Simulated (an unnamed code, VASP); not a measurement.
# Cross-check of Mo7W20 (random alloy of the bcc Mo-W line, x = 0.7407) between VASP and the unnamed code

Aim: how closely do two programs agree when they are given the same cell, functional and k mesh? The cell is taken from a series of runs on this material, whose earlier steps may have relaxed, scaled, displaced or heated it; both programs get it as it stands.

Method: plane waves, with VASP 6.6.1 beside it; PBE, in the unnamed code.

### Step 1. Starting point

The cell holds 54 atoms: 14 Mo and 40 W. Cell: a = 9.533 Å, b = 9.532 Å, c = 9.531 Å, α = 90.0°, β = 90.0°, γ = 90.0°. It derives from Mo (bcc Mo-W), repeated 3×3×3. Bcc Mo-W: 54 atoms, 40 of 54 Mo sites given to W at random, cell and internal coordinates interpolated linearly between the end members (Vegard's rule); (so at first; earlier steps may have moved the atoms), displaced by a Gaussian of 0.02 A. Lattice constants are starting values near those of PBE.

### Step 2. VASP: single point, PBE

A single point takes one fixed geometry, so differences don't come from the geometry; what else differs is listed under the comparison.

Lines of VASP's logs that name or quote its potential files are left out.

Contents of INCAR:

```
SYSTEM = Mo7W20
PREC = Accurate
ENCUT = 600
EDIFF = 1E-06
NELM = 120
ISMEAR = -1
SIGMA = 0.1
LREAL = Auto
ALGO = Normal
GGA = PE
NBANDS = 256
LASPH = .TRUE.
LORBIT = 11
LWAVE = .FALSE.
LCHARG = .FALSE.
ISIF = 2
GGA_COMPAT = .FALSE.
KPAR = 8
```

Contents of POSCAR:

```
Mo7W20
1.0
    9.5333700000      0.0004700000     -0.0002800000
    0.0004700000      9.5317900000     -0.0002500000
   -0.0002800000     -0.0002500000      9.5307300000
Mo W
14 40
Direct
    0.0002800000      0.0003700000      0.9999800000
    0.0004500000      0.0003000000      0.3333200000
    0.1667000000      0.1667800000      0.5000500000
    0.0004000000      0.0003200000      0.6668600000
    0.0003500000      0.3332900000      0.0000200000
    0.1666900000      0.8336700000      0.5001500000
    0.3331300000      0.0002600000      0.0000500000
    0.3333000000      0.3335900000      0.0000900000
    0.4998000000      0.5000900000      0.1666000000
    0.3331900000      0.3334300000      0.3331500000
    0.4998300000      0.5002200000      0.8334600000
    0.3333100000      0.6667400000      0.9999900000
    0.3332200000      0.6668900000      0.6669700000
    0.8336000000      0.1668900000      0.8333800000
    0.1668000000      0.1669200000      0.1664500000
    0.1666500000      0.1667800000      0.8337300000
    0.1670500000      0.4998900000      0.1664700000
    0.0004300000      0.3332900000      0.3333800000
    0.1670900000      0.5001700000      0.5000800000
    0.0003500000      0.3332000000      0.6668700000
    0.1670100000      0.5001200000      0.8335700000
    0.0003500000      0.6669500000      0.0000200000
    0.1667900000      0.8338100000      0.1664900000
    0.0004400000      0.6670100000      0.3333500000
    0.0004400000      0.6670300000      0.6667700000
    0.1669300000      0.8336800000      0.8334300000
    0.4996000000      0.1670500000      0.1665900000
    0.3329200000      0.0002600000      0.3334900000
    0.4998700000      0.1670500000      0.4999800000
    0.3329400000      0.0002600000      0.6666000000
    0.4997200000      0.1668900000      0.8336000000
    0.4997100000      0.5001400000      0.5000800000
    0.3331900000      0.3334200000      0.6669300000
    0.4997500000      0.8335300000      0.1664300000
    0.3332200000      0.6669400000      0.3331900000
    0.4998400000      0.8334200000      0.5002100000
    0.4996200000      0.8334200000      0.8334700000
    0.6668300000      0.0004000000      0.9999300000
    0.8338100000      0.1668000000      0.1665900000
    0.6666500000      0.0002700000      0.3332500000
    0.8337000000      0.1666100000      0.5001200000
    0.6667700000      0.0003400000      0.6669900000
    0.6665100000      0.3335300000      0.9999700000
    0.8335200000      0.5000300000      0.1665200000
    0.6665900000      0.3335500000      0.3331000000
    0.8334500000      0.5001400000      0.5001200000
    0.6666600000      0.3334500000      0.6670800000
    0.8335500000      0.5000000000      0.8335200000
    0.6664100000      0.6666700000      0.0000200000
    0.8336500000      0.8337800000      0.1667200000
    0.6665400000      0.6667900000      0.3331700000
    0.8337400000      0.8338700000      0.5001000000
    0.6665600000      0.6668100000      0.6669900000
    0.8336800000      0.8337800000      0.8333400000
```

Contents of KPOINTS:

```
Automatic mesh
0
Gamma
2 2 2
0 0 0
```

PAW data sets: Mo_sv and W (PBE family, release 64).

On the command line:

```console
> mpirun -np 8 vasp_std
```

Numbers of over 12 decimals in the logs are rounded to 6 here.

What it wrote:

```text
[banner, memory and clock lines left out]
running    8 mpi-ranks, on    1 nodes
[...]
|                                                                             |
|           W    W    AA    RRRRR   N    N  II  N    N   GGGG   !!!           |
|           W    W   A  A   R    R  NN   N  II  NN   N  G    G  !!!           |
|           W    W  A    A  R    R  N N  N  II  N N  N  G       !!!           |
|           W WW W  AAAAAA  RRRRR   N  N N  II  N  N N  G  GGG   !            |
|           WW  WW  A    A  R   R   N   NN  II  N   NN  G    G                |
|           W    W  A    A  R    R  N    N  II  N    N   GGGG   !!!           |
|                                                                             |
|     For optimal performance we recommend to set                             |
|       NCORE = 2 up to number-of-cores-per-socket                            |
|     NCORE specifies how many cores store one orbital (NPAR=cpu/NCORE).      |
|     This setting can greatly improve the performance of VASP for DFT.       |
|     The default, NCORE=1 might be grossly inefficient on modern             |
|     multi-core architectures or massively parallel machines. Do your        |
|     Unfortunately you need to use the default for GW and RPA                |
|     calculations (for HF NCORE is supported but not extensively tested      |
|     yet).                                                                   |
|                                                                             |

 LDA part: xc-table for (Slater+PW92), standard interpolation
 POSCAR, INCAR and KPOINTS ok, starting setup
[...]
entering main loop
       N       E                     dE             d eps       ncg     rms          rms(c)
DAV:   1     0.395567288200E+04    0.39557E+04   -0.24533E+05  4392   0.182E+03
DAV:   2    -0.262966949359E+03   -0.42186E+04   -0.40845E+04  4288   0.524E+02
DAV:   3    -0.682819980842E+03   -0.41985E+03   -0.40002E+03  6248   0.112E+02
DAV:   4    -0.710361805409E+03   -0.27542E+02   -0.26695E+02  5368   0.236E+01
[...]
DAV:  16    -0.675103834526E+03    0.55939E-05   -0.18503E-05  5664   0.113E-02    0.118E-02
DAV:  17    -0.675103830170E+03    0.43557E-05   -0.30475E-06  3336   0.498E-03    0.814E-03
DAV:  18    -0.675103829850E+03    0.32013E-06   -0.11863E-06  2760   0.269E-03
   1 F= -.67510383E+03 E0= -.67472055E+03  d E =-.766565E+00
```

OUTCAR, selected parts (step 2):

```text
  Total      -12.7284390    -12.7211235    -12.4861319     -0.0495253      0.0742320      0.0116963
  in kB      -23.5471661    -23.5336328    -23.0989065     -0.0916201      0.1373267      0.0216378
  external PRESSURE =     -23.3932351 kB  Pullay stress =       0.0000000 kB

 POSITION                                       TOTAL-FORCE (eV/Angst)
 -----------------------------------------------------------------------------------
      0.00239      0.00328      9.53054         0.003545     -0.022732      0.015751
      0.00420      0.00278      3.17678        -0.031004     -0.004410     -0.030448
      1.58915      1.58967      4.76575         0.018515      0.026633      0.012369
      0.00363      0.00288      6.35566        -0.016459     -0.014168      0.013795
      0.00349      3.17685      0.00011         0.000664      0.028611      0.011484
      1.58937      7.94632      4.76654         0.015321     -0.027341     -0.013779
      3.17585      0.00263      0.00038         0.014492     -0.003290      0.000140
      3.17763      3.17987      0.00068        -0.022117     -0.031355     -0.008526
      4.76497      4.76695      1.58755         0.046252      0.014117      0.026261
      3.17649      3.17826      3.17499         0.001516     -0.003332      0.012224
      4.76507      4.76802      7.94322         0.043499     -0.012185     -0.026513
      3.17760      6.35513      9.53037        -0.029289      0.034085      0.006502
      3.17684      6.35665      6.35645        -0.001782      0.001607     -0.008771
      7.94686      1.59094      7.94244        -0.044286      0.015361     -0.013187
[...]
-----------------------------------------------------------------------------------
    total drift:                                0.006812      0.005831     -0.000359

  FREE ENERGIE OF THE ION-ELECTRON SYSTEM (eV)
  ---------------------------------------------------
  free  energy   TOTEN  =      -675.1038298500 eV

  energy  without entropy=     -674.3372647216  energy(sigma->0) =     -674.72054729

[... 1 further part left out ...]
```

The k-mesh is coarse for a metal.

The run ends at a pressure of -2.34 GPa, with forces up to 0.11 eV/Å.

### Step 3. The unnamed code: single point, PBE

The unnamed code runs on its default PAW (the set named soft_2) files.

The same cell, functional, mesh and smearing now go to the unnamed code, which takes its cutoff from its data sets.

Contents of input.yaml:

```yaml
crystal:
  lattice:
    - [9.53337, 0.00047, -0.00028]
    - [0.00047, 9.53179, -0.00025]
    - [-0.00028, -0.00025, 9.53073]
  atoms:
    - { symbol: Mo, position: [0.00028, 0.00037, 0.99998] }
    - { symbol: W, position: [0.1668, 0.16692, 0.16645] }
    - { symbol: Mo, position: [0.00045, 0.0003, 0.33332] }
    - { symbol: Mo, position: [0.1667, 0.16678, 0.50005] }
    - { symbol: Mo, position: [0.0004, 0.00032, 0.66686] }
    - { symbol: W, position: [0.16665, 0.16678, 0.83373] }
    - { symbol: Mo, position: [0.00035, 0.33329, 2.0e-05] }
    - { symbol: W, position: [0.16705, 0.49989, 0.16647] }
    - { symbol: W, position: [0.00043, 0.33329, 0.33338] }
    - { symbol: W, position: [0.16709, 0.50017, 0.50008] }
    - { symbol: W, position: [0.00035, 0.3332, 0.66687] }
    - { symbol: W, position: [0.16701, 0.50012, 0.83357] }
    - { symbol: W, position: [0.00035, 0.66695, 2.0e-05] }
    - { symbol: W, position: [0.16679, 0.83381, 0.16649] }
    - { symbol: W, position: [0.00044, 0.66701, 0.33335] }
    - { symbol: Mo, position: [0.16669, 0.83367, 0.50015] }
    - { symbol: W, position: [0.00044, 0.66703, 0.66677] }
    - { symbol: W, position: [0.16693, 0.83368, 0.83343] }
    - { symbol: Mo, position: [0.33313, 0.00026, 5.0e-05] }
    - { symbol: W, position: [0.4996, 0.16705, 0.16659] }
    - { symbol: W, position: [0.33292, 0.00026, 0.33349] }
    - { symbol: W, position: [0.49987, 0.16705, 0.49998] }
    - { symbol: W, position: [0.33294, 0.00026, 0.6666] }
    - { symbol: W, position: [0.49972, 0.16689, 0.8336] }
    - { symbol: Mo, position: [0.3333, 0.33359, 9.0e-05] }
    - { symbol: Mo, position: [0.4998, 0.50009, 0.1666] }
    - { symbol: Mo, position: [0.33319, 0.33343, 0.33315] }
    - { symbol: W, position: [0.49971, 0.50014, 0.50008] }
    - { symbol: W, position: [0.33319, 0.33342, 0.66693] }
    - { symbol: Mo, position: [0.49983, 0.50022, 0.83346] }
    - { symbol: Mo, position: [0.33331, 0.66674, 0.99999] }
    - { symbol: W, position: [0.49975, 0.83353, 0.16643] }
    - { symbol: W, position: [0.33322, 0.66694, 0.33319] }
    - { symbol: W, position: [0.49984, 0.83342, 0.50021] }
    - { symbol: Mo, position: [0.33322, 0.66689, 0.66697] }
    - { symbol: W, position: [0.49962, 0.83342, 0.83347] }
    - { symbol: W, position: [0.66683, 0.0004, 0.99993] }
    - { symbol: W, position: [0.83381, 0.1668, 0.16659] }
    - { symbol: W, position: [0.66665, 0.00027, 0.33325] }
    - { symbol: W, position: [0.8337, 0.16661, 0.50012] }
    - { symbol: W, position: [0.66677, 0.00034, 0.66699] }
    - { symbol: Mo, position: [0.8336, 0.16689, 0.83338] }
    - { symbol: W, position: [0.66651, 0.33353, 0.99997] }
    - { symbol: W, position: [0.83352, 0.50003, 0.16652] }
    - { symbol: W, position: [0.66659, 0.33355, 0.3331] }
    - { symbol: W, position: [0.83345, 0.50014, 0.50012] }
    - { symbol: W, position: [0.66666, 0.33345, 0.66708] }
    - { symbol: W, position: [0.83355, 0.5, 0.83352] }
    - { symbol: W, position: [0.66641, 0.66667, 2.0e-05] }
    - { symbol: W, position: [0.83365, 0.83378, 0.16672] }
    - { symbol: W, position: [0.66654, 0.66679, 0.33317] }
    - { symbol: W, position: [0.83374, 0.83387, 0.5001] }
    - { symbol: W, position: [0.66656, 0.66681, 0.66699] }
    - { symbol: W, position: [0.83368, 0.83378, 0.83334] }
kpoints:
  mp_grid: { grid: [2, 2, 2] }
hamiltonian:
  xc: pbe
scf:
  occupations: { method: fermi_dirac, width: 0.1 }
output:
  forces: true
  stress: true
  populations: true
  dos:
    method: { smearing: { sigma: 0.08 } }
    de: 0.05
    projected: { site_lists: { Mo: [Mo], W: [W] } }
  eigenvalues: true
  write_density: true
  write_potential: true
  volumetric_format: npy
```

On the command line:

```console
> dft run input.yaml --threads 10 --pin off --max-ram 102400MiB --backend cuda --events-out ev --progress --plain --runs-dir out
```

What it wrote:

```text
Engine: dft, x86_64-unknown-linux-gnu
Pseudopotentials: kind: paw
Pseudopotential: Mo, paw, valence charge 14, recommended cutoff 420 eV (normal), Mo.paw
Pseudopotential: W, paw, valence charge 14, recommended cutoff 420 eV (normal), W.paw
Functional definition: PBE
  parameter kappa = 0.804
  parameter beta = 0.066725
  exchange = pbe_x(kappa = kappa, mu = beta*pi^2/3)
  correlation = pbe_c(beta = beta)
device memory: the entry about to start is reckoned to put 26.5 GiB on a device that reports 78.6 GiB free
GPU FFT provider: cuFFT
GPU libraries: cuBLAS 13.8.2, cuFFT 12.4.0, cuSOLVER 12.3.4
Crystal: 54 atoms, lattice volume = 866.058 Å³
Basis set: ecut = 420 eV, 16879 PW (Γ), exchange–correlation on 128×128×128 points (8 copies of the dense FFT grid, shifted against one another)
Bands: 454, of which v1, the nominal top of the filled ones, is band 378 counted from 1 (377 counted from 0)
Symmetry: 1 space group operations
Space group: P1 (ITA 1), of the structure as read, at distance tolerance 9.5e-5 Å
k-points: 8
Non-local potential: Mo, projectors of the file, l = 0: 3, l = 1: 2, l = 2: 2, l = 3: 1
Non-local potential: W, projectors of the file, l = 0: 3, l = 1: 2, l = 2: 2, l = 3: 1
PAW form: soft (Blöchl's): semilocal exchange-correlation on the pseudo side does not see the compensation charge
PAW one-centre angular grid: Mo, 590 points (default); XC on 64 Gauss nodes
PAW one-centre angular grid: W, 590 points (default); XC on 64 Gauss nodes
Initial density: superposition of atomic densities (neutral atoms: chi_scale 0, normalization atom), corrected by the library's trained network
Initial wavefunctions: pseudopotential atomic-orbital guess
GPU buffer pool allocated for 262144 grid points (all kernels)
GPU transforms: local potential and band sums: pruned to the plane-wave sphere, on 64×64×64
Functional: x = pbe(κ = 0.804, μ = 0.219515), c = pbe(β = 0.066725)
SCF iter   1: F=—  HF=-484778.491604 eV  |F-HF|=—  |Δ(HF+E_count)|=         —  Δρ=2.95e-3  dr2=2.91e-1  ethr=1.77e-3  ⟨swp⟩=4.1  Hψ=13238  notcnv=0
preconditioner: auto → Kerker (q_TF=auto, 2.667 Å⁻¹)  [metal: Δε(μ)=0.019 eV  Ē_g=4.832 eV  σ=0.100 eV  W_gap=0.05  n_scr=256 (ndim 8)  ℏωp=22.7 eV  f_vac=0.000  D(μ)=23.04/eV (n_scr^D=170)]
SCF iter   2: F=—  HF=-484778.473997 eV  |F-HF|=—  |Δ(HF+E_count)|=   1.76e-2  Δρ=1.65e-3  dr2=1.00e-1  ethr=3.84e-5  ⟨swp⟩=1.0  Hψ=4184  notcnv=0
SCF iter   3: F=—  HF=-484778.472496 eV  |F-HF|=—  |Δ(HF+E_count)|=   1.50e-3  Δρ=1.97e-4  dr2=1.09e-3  ethr=1.32e-5  ⟨swp⟩=2.0  Hψ=3788  notcnv=0
SCF iter   4: F=—  HF=-484778.468188 eV  |F-HF|=—  |Δ(HF+E_count)|=   4.31e-3  Δρ=4.84e-5  dr2=1.61e-4  ethr=1.45e-7  ⟨swp⟩=2.0  Hψ=4921  notcnv=0
SCF iter   5: F=—  HF=-484778.468176 eV  |F-HF|=—  |Δ(HF+E_count)|=   1.16e-5  Δρ=1.54e-5  dr2=4.14e-6  ethr=2.13e-8  ⟨swp⟩=2.0  Hψ=3818  notcnv=0
SCF iter   6: F=—  HF=-484778.474373 eV  |F-HF|=—  |Δ(HF+E_count)|=   6.20e-3  Δρ=3.28e-6  dr2=1.64e-7  ethr=5.48e-10  ⟨swp⟩=2.0  Hψ=5039  notcnv=0
SCF iter   7: F=-484778.474373 eV  HF=-484778.474373 eV  |F-HF|=1.86e-9  |Δ(HF+E_count)|=   2.04e-8  Δρ=5.17e-7  dr2=3.00e-9  ethr=1.32e-11  ⟨swp⟩=12.9  Hψ=35744  notcnv=0
SCF 1 converged in 7 iterations: F = -484778.474373 eV  dr2 = 3.00e-9
  greatest PAW one-centre occupation: 1.000 electrons in one spin orbital (limit 2), on the W atom at site 1 (counted from 0), in its partial waves of l = 0
SCF converged after 7 iterations
Free energy (F): -484778.474373 eV
Harris-Foulkes:  -484778.474373 eV  (|F-HF|=1.86e-9)
Internal energy: -484777.692907 eV  (E = F + TS)
E sigma→0 (E₀):  -484778.083640 eV
Entropy (-TS):   -0.781467 eV (-14.472 meV/atom)
Fermi energy:    21.844267 eV
--- Per-component energies (eV) ---
  E_band       = -4300.825131
  E_kinetic    = 24145.948164
  E_local      = -35498.464431  (includes V_loc(G=0)·N_el)
  E_nonlocal   = 2007.378395
  E_hartree    = 12401.040865
  E_xc         = -13241.702127
  E_vxc        = -12751.665532  (∫ρ·V_xc dr)
  E_paw        = -387311.256443  (= ΣΔE_a)
  E_vpaw       = -7006.101895  (= ΣTr[D̂ρ^β])
  E_aug_tail   = -0.001904  (compensation charges beyond the density's cutoff)
  E_ewald      = -87280.635427
  E_smearing   = -0.781467  (= −TS)
  E_closure    = -0.000000  (closes the sum)
  Σ components = -484778.474373   (vs F -484778.474373, Δ=0.00e0)
--- Forces (eV/Å), atoms counted from 1 ---
  atom   1  Mo     0.00009929     0.00077555     0.00059551
  atom   2  W     -0.00012426     0.00055133    -0.00026767
  atom   3  Mo     0.00047240     0.00039922    -0.00111579
  atom   4  Mo    -0.00024338    -0.00036426     0.00027113
  atom   5  Mo     0.00064085     0.00045290     0.00032558
  atom   6  W      0.00034731    -0.00014701     0.00111227
  atom   7  Mo    -0.00075021     0.00021513    -0.00094483
  atom   8  W      0.00022079    -0.00048705    -0.00062010
[...]
k-point 7: bands = [... 374 lower, 21.7494, 21.7577, 21.8158, 21.8422, 22.3956, 22.4293, 22.4498, 22.4794, ... 72 higher]
--- Löwdin populations: 54 sites ---
  site symbol       q [e]
     0     Mo     14.0789
     1      W     13.7358
     2     Mo     14.0583
     3     Mo     14.0453
     4     Mo     14.0387
     5      W     13.7567
     6     Mo     14.0780
     7      W     13.7747
     8      W     13.8318
     9      W     13.8147
    10      W     13.8105
    11      W     13.7740
    12      W     13.8515
    13      W     13.7766
    14      W     13.8300
    15     Mo     14.0453
    16      W     13.8314
    17      W     13.7552
    18     Mo     14.0982
    19      W     13.7943
    20      W     13.8100
    21      W     13.8334
    22      W     13.8107
    23      W     13.8159
[...]
46      W     13.8107
    47      W     13.8352
    48      W     13.8088
    49      W     13.8140
    50      W     13.8309
    51      W     13.8117
    52      W     13.8324
    53      W     13.8137
  spilling = 0.008889 (of n_electrons = 756.000000)
```

It took 5.3 s on 1 × NVIDIA H100 80GB HBM3 with 10 threads of AMD EPYC 7R13 (Zen 3), shared host; peak memory 2.4 GiB.

### Step 4. Side by side

Known differences besides the potentials themselves: the data sets hold 756 valence electrons in the unnamed code (on its default PAW (the set named soft_2) files) and 436 in VASP; the cutoff is 420 eV in the unnamed code and 600 eV in VASP (PREC = Accurate, projectors in real space). Total energies have different zeros and are not compared.

Compared:

```tsv
quantity	unnamed code	VASP	difference
pressure (GPa)	-0.01	-2.34	+2.33
```

Forces on 7 of the 54 atoms, those with the largest forces and the largest differences (eV/Å; atoms numbered as in POSCAR):

```tsv
atom	unnamed code x, y, z	VASP x, y, z
W17	0.000, 0.000, -0.001	-0.070, 0.056, 0.055
W27	0.000, 0.001, -0.001	0.084, -0.040, 0.031
W37	0.000, -0.001, 0.001	0.084, 0.038, -0.028
W39	0.001, 0.001, -0.001	-0.086, 0.028, 0.036
W41	0.001, -0.001, 0.001	-0.071, 0.059, -0.007
W49	-0.001, -0.001, 0.000	0.069, 0.059, 0.003
W52	0.000, 0.000, 0.000	-0.069, -0.062, -0.004
```

The forces differ by 36 meV/Å r.m.s., where the r.m.s. force is 0.001 eV/Å in the unnamed code and 0.035 eV/Å in VASP: the atoms lie near their places of rest in the unnamed code, so a percentage would say little (all taken over all components).

### Step 5. What came out

- r.m.s. force difference (single point, PBE): 36 meV/Å
- difference in pressure (single point, PBE): 2.3 GPa

**Reading.** The r.m.s. force difference is 36 meV/Å (single point, PBE), beyond the 12 meV/Å picked in this series as the mark of a large difference. The data sets hold unlike numbers of valence electrons (756 in the unnamed code and 436 in VASP), so part of the differences may come from the potentials. By the marks of this series, far apart in the single point, PBE pair: the r.m.s. force difference, 36 meV/Å and the difference in pressure, 2.3 GPa. What causes the difference of the single point, PBE pair stays open here. How closely two codes agree says nothing of how well the functional describes the real material.

[Lines on the potential files, build, host, timing and source positions are cut from VASP's logs without a mark.]

[Logs are printed without paths, hosts, clocks, repeated set-up lines and the standing remarks that a program may print on its own settings, such as how far it seeks lower states.]

[Hosts, paths, dates, database ids (printed as entryN), source tags and the programs' standing remarks are cut or masked in the printed files.]

[VASP runs that did not converge can be left out without a line of their own.]
